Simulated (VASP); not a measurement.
Here is the system:

```
CELL_PARAMETERS angstrom
      0.03823     1.91154     1.91154
      1.94977     0.00000     1.94977
      1.91154     1.91154     0.03823
ATOMIC_POSITIONS crystal
  Rh 0.00000 0.00000 0.00000
```

Method: PBE GGA, VASP's PBE PAW potentials (set 64) (plane waves; VASP). Run with 480 eV cut-off, 16×16×16 Γ-centred mesh, first-order Methfessel-Paxton smearing of 0.10 eV, potentials Rh_pv.

Problem. Give the stress tensor in GPa (positive for a compressed cell).

Solution. 
```
 2.24   0.00  -7.64
 0.00   1.52   0.00
-7.64   0.00   2.24
```
The pressure is its mean diagonal, 2.00 GPa.

The compound is Rh in the fcc structure. This cell was strained or had an atom moved on purpose.
